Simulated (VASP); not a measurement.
# Ir4C in VASP: single point with PBEsol

Aim: the single point of Ir4C with PBEsol.

Program: VASP 6.6.1. These are calculated values, not measurements. Logs are shortened: lines on timing, memory, paths and dates and some standing lists are left out, and cuts for length are marked.

## (1) The cell of the first run

The cell holds a slab with vacuum, 5 atoms: a = 2.715 Å, b = 2.715 Å, c = 26.253 Å, α = 90.00°, β = 90.00°, γ = 60.00°.

## (2) Single point, PBEsol

Contents of INCAR:

```
  PREC = Accurate
  ENCUT = 520
  EDIFF = 1E-6
  ISMEAR = -1
  SIGMA = 0.1
  LREAL = False
  LASPH = True
  NELM = 100
  ALGO = Normal
  ISIF = 2
  LWAVE = False
  LCHARG = False
  LDIPOL = True
  IDIPOL = 3
  DIPOL = 0.5 0.5 0.505
  GGA = PS
  NBANDS = 28
```

Contents of KPOINTS:

```
Automatic mesh
0
Gamma
  13 13 1
```

Contents of POSCAR:

```
Ir4C
1.0
    2.7152900398      0.0000000000      0.0000000000
    1.3576450199      2.3515101531      0.0000000000
    0.0000000000      0.0000000000     26.2526390907
Ir C
4 1
Direct
    0.0000000000      0.0000000000      0.3428226766
    0.3333333334      0.3333333333      0.4272722828
    0.6667227649      0.6665544702      0.5094880074
    0.0000922786     -0.0001845571      0.5991414016
    0.6667520651     -0.3335041303      0.6453821524
```

Potentials or basis: VASP PAW PBE potentials, release 64 (Ir, C).

Started as:

```bash
$ cat potpaw_PBE.64/Ir/POTCAR potpaw_PBE.64/C/POTCAR > POTCAR
$ mpirun -np 1 vasp_std > vasp.out
```

OUTCAR:

```text
PREC = Accurate
   ENCUT = 520
   EDIFF = 1E-6
   ISMEAR = -1
   LREAL = False
   LASPH = True
   NELM = 100
   ISIF = 2
   GGA = PS

 ion  position               nearest neighbor table
   1  0.000  0.000  0.343-   2 2.72   2 2.72   2 2.72
   2  0.333  0.333  0.427-   3 2.67   3 2.67   3 2.67   1 2.72   1 2.72   1 2.72
   3  0.667  0.667  0.509-   2 2.67   2 2.67   2 2.67   4 2.83   4 2.83   4 2.83
   4  0.000  1.000  0.599-   5 1.98   5 1.98   5 1.98   3 2.83   3 2.83   3 2.83
   5  0.667  0.666  0.645-   4 1.98   4 1.98   4 1.98

  LATTYP: Found a hexagonal cell.
 ALAT       =     2.7152900398
 C/A-ratio  =     9.6684474609

  Lattice vectors:

 A1 = (  -1.3576450199,  -2.3515101531,   0.0000000000)
 A2 = (   2.7152900398,   0.0000000000,   0.0000000000)
 A3 = (   0.0000000000,   0.0000000000,  26.2526390907)

Analysis of symmetry for initial positions (statically):
=====================================================================
 Subroutine PRICEL returns:
 Original cell was already a primitive cell.

 Routine SETGRP: Setting up the symmetry group for a
 hexagonal supercell.

 Subroutine GETGRP returns: Found  2 space group operations
 (whereof  2 operations were pure point group operations)
 out of a pool of 24 trial point group operations.

The static configuration has the point symmetry C_1h.

Analysis of symmetry for dynamics (positions and initial velocities):
=====================================================================
 Subroutine PRICEL returns:
 Original cell was already a primitive cell.

 Routine SETGRP: Setting up the symmetry group for a
 hexagonal supercell.

 Subroutine GETGRP returns: Found  2 space group operations
 (whereof  2 operations were pure point group operations)
 out of a pool of 24 trial point group operations.

The dynamic configuration has the point symmetry C_1h.

 Subroutine INISYM returns: Found  2 space group operations
 (whereof  2 operations are pure point group operations),
 and found     1 'primitive' translations

----------------------------------------------------------------------------------------

                                     Primitive cell

  volume of cell :     167.6239

  direct lattice vectors                    reciprocal lattice vectors
     2.715290040  0.000000000  0.000000000     0.368284782 -0.212629318  0.000000000
     1.357645020  2.351510153  0.000000000     0.000000000  0.425258636  0.000000000
[... 97 lines left out ...]
   ISIF   =      2    stress and relaxation
   ISYM   =      2    0-nonsym 1-usesym 2-fastsym
   POTIM  = 0.5000    time-step for ionic-motion
   TEBEG  =    0.0;   TEEND  =   0.0 temperature during run
   PSTRESS=    0.0 pullay stress
   NELECT =      40.0000    total number of electrons
   NUPDOWN=      -1.0000    fix difference up-down
   EMIN   =  10.00;   EMAX   =-10.00  energy-range for DOS
   EFERMI =   0.00;   METHOD = LEGACY
   ISMEAR =    -1;   SIGMA  =   0.10  broadening in eV -4-tet -1-fermi 0-gaus
   EFERMI_NEDOS =   21; number of points for ismear=-14 and -15
   IALGO  =     38    algorithm
   IMIX   =      4    mixing-type and parameters
     AMIX     =   0.40;   BMIX     =  1.00
     AMIX_MAG =   1.60;   BMIX_MAG =  1.00
  volume/ion in A,a.u.               =      33.52       226.24
  Fermi-wavevector in a.u.,A,eV,Ry     =   1.015429  1.918882 14.028908  1.031096
  Thomas-Fermi vector in A             =   2.148714
   LORBIT       =      0    0 simple, 1 ext, 2 COOP (PROOUT), +10 PAW based schemes
   GGA     = PS    functional components
   LHFCALC =     F    Hartree Fock is set to
   AEXX    =    0.0000 exact exchange contribution
   IVDW    =     0    specifies the selected vdW correction
   LEPSILON=     F    determine dielectric tensor
   LRPA    =     F    only Hartree local field effects (RPA)
 non-spin polarized calculation
  energy-cutoff  :      520.00
  volume of cell :      167.62
 maximum number of plane-waves:      4551
   NGX = 11   NGY = 11   NGZ = 97

 dipolmoment           0.000000      0.000000     -0.001591 electrons x Angstroem

 number of electron      39.9999999 magnetization

 dipolmoment           0.000000      0.000000      0.018473 electrons x Angstroem

 Free energy of the ion-electron system (eV)
  ---------------------------------------------------
  ext. energy  EPLUGINS =         0.00000000
  ---------------------------------------------------
  free energy    TOTEN  =       -44.58910646 eV

  energy without entropy =      -44.41685142  energy(sigma->0) =      -44.50297894

 E-fermi :   0.1609     XC(G=0):  -5.9053

 val. band max:        0.1539918919   @ k =   0.3077   0.0000   0.0000
 cond. band min:       0.1675209161   @ k =   0.3846   0.1538   0.0000
 fundamental gap:      0.0135290242
 Fermi energy:         0.1608883700

 k-point     1 :       0.0000    0.0000    0.0000
  band No.  band energies     occupation
      1     -14.2562      2.00000
      2     -10.3363      2.00000
      3      -8.5925      2.00000
      4      -7.7548      2.00000
      5      -7.6578      2.00000
      6      -5.4447      2.00000
[... 733 lines left out ...]
     27       4.6477      0.00000
     28       6.6635      0.00000

 [... further k-points ...]

------------------------ aborting loop because EDIFF is reached ----------------------------------------

 vacuum level on the upper side and lower side of the slab       (xc-potential included)         0.248        -0.265

  FORCE on cell =-STRESS in cart. coord.  units (eV):
  Direction    XX          YY          ZZ          XY          YZ          ZX
  --------------------------------------------------------------------------------------
  -------------------------------------------------------------------------------------
  Total        2.6562119      2.6551148     -0.6526460      0.0000000      0.0026752      0.0000000
  in kB       25.3885122     25.3780257     -6.2380980      0.0000000      0.0255700      0.0000000
  external PRESSURE =      14.8428133 kB  Pullay stress =       0.0000000 kB

 VOLUME and BASIS-vectors are now :
 -----------------------------------------------------------------------------
  energy-cutoff  :      520.00
  volume of cell :      167.62
      direct lattice vectors                 reciprocal lattice vectors
     2.715290040  0.000000000  0.000000000     0.368284782 -0.212629318  0.000000000
     1.357645020  2.351510153  0.000000000     0.000000000  0.425258636  0.000000000
     0.000000000  0.000000000 26.252639091     0.000000000  0.000000000  0.038091409

 POSITION                                       TOTAL-FORCE (eV/Angst)
 -----------------------------------------------------------------------------------
      0.00000      0.00000      9.00000         0.000000     -0.000076      0.523890
      1.35765      0.78384     11.21703         0.000000     -0.001011     -0.581671
      2.71529      1.56741     13.37540        -0.000000      0.000881      0.024855
      1.35765      2.35108     15.72904         0.000000      0.000484     -0.254244
      2.71529      1.56727     16.94298        -0.000000     -0.000278      0.287171
 -----------------------------------------------------------------------------------
    total drift:                               -0.000000     -0.000006      0.000060

  FREE ENERGIE OF THE ION-ELECTRON SYSTEM (eV)
  ---------------------------------------------------
  free  energy   TOTEN  =       -44.5891064635 eV

  energy  without entropy=      -44.4168514196  energy(sigma->0) =      -44.50297894

 vacuum level on the upper side and lower side of the slab         6.232         5.709
```

OSZICAR:

```text
N       E                     dE             d eps       ncg     rms          rms(c)
[... 13 lines left out ...]
DAV:  57    -0.445892510862E+02    0.81414E-04   -0.48577E-06  2632   0.630E-03    0.890E-03
DAV:  58    -0.445891954949E+02    0.55591E-04   -0.31386E-06  2484   0.471E-03    0.748E-03
DAV:  59    -0.445891423055E+02    0.53189E-04   -0.53807E-06  2632   0.568E-03    0.515E-03
DAV:  60    -0.445891167893E+02    0.25516E-04   -0.29174E-06  2444   0.441E-03    0.344E-03
DAV:  61    -0.445891093957E+02    0.73936E-05   -0.79142E-07  2028   0.249E-03    0.253E-03
DAV:  62    -0.445891058708E+02    0.35249E-05   -0.42324E-07  1792   0.215E-03    0.218E-03
DAV:  63    -0.445891069958E+02   -0.11250E-05   -0.84165E-08  1644   0.135E-03    0.171E-03
DAV:  64    -0.445891064635E+02    0.53232E-06   -0.22119E-08  1608   0.805E-04
   1 F= -.44589106E+02 E0= -.44502979E+02  d E =-.172255E+00
```

stdout:

```text
POSCAR found type information on POSCAR IrC
 POSCAR found :  2 types and       5 ions
 scaLAPACK will be used
 -----------------------------------------------------------------------------
|                                                                             |
|                                                                             |
|     You enforced a specific xc type in the INCAR file but a different       |
|     I HOPE YOU KNOW WHAT YOU ARE DOING!                                     |
|                                                                             |
 -----------------------------------------------------------------------------

 LDA part: xc-table for (Slater+PW92), standard interpolation
 POSCAR, INCAR and KPOINTS ok, starting setup
 FFT: planning ... GRIDC
 FFT: planning ... GRID_SOFT
 FFT: planning ... GRID
 WAVECAR not read
 entering main loop
```

Wall time 18 min (1 thread of AMD EPYC 7R43 (Zen 3), shared host); peak memory 0.33 GiB.

Results:

```
Free energy            : -44.5891 eV
Largest force          : 0.582 eV/Å
Band gap on the k mesh : zero (bands 20 and 21 overlap by 2.01 eV)
```

Forces in eV/Å, atoms in the order of the input:
```
Ir   0.000  0.000  0.524
Ir   0.000 -0.001 -0.582
Ir   0.000  0.001  0.025
Ir   0.000  0.000 -0.254
C    0.000  0.000  0.287
```

Levels at points of the mesh, in eV from the Fermi level:
```csv
k point,band 17,band 18,band 19,band 20,band 21,band 22
"(0.00, 0.00, 0.00)",-2.40,-2.40,-1.21,-1.21,-0.43,-0.43
```

Caveat: the PAW data sets were made with another functional, which shifts forces and pressure a little; spin-orbit coupling is left out, which moves the levels of the heavy elements.
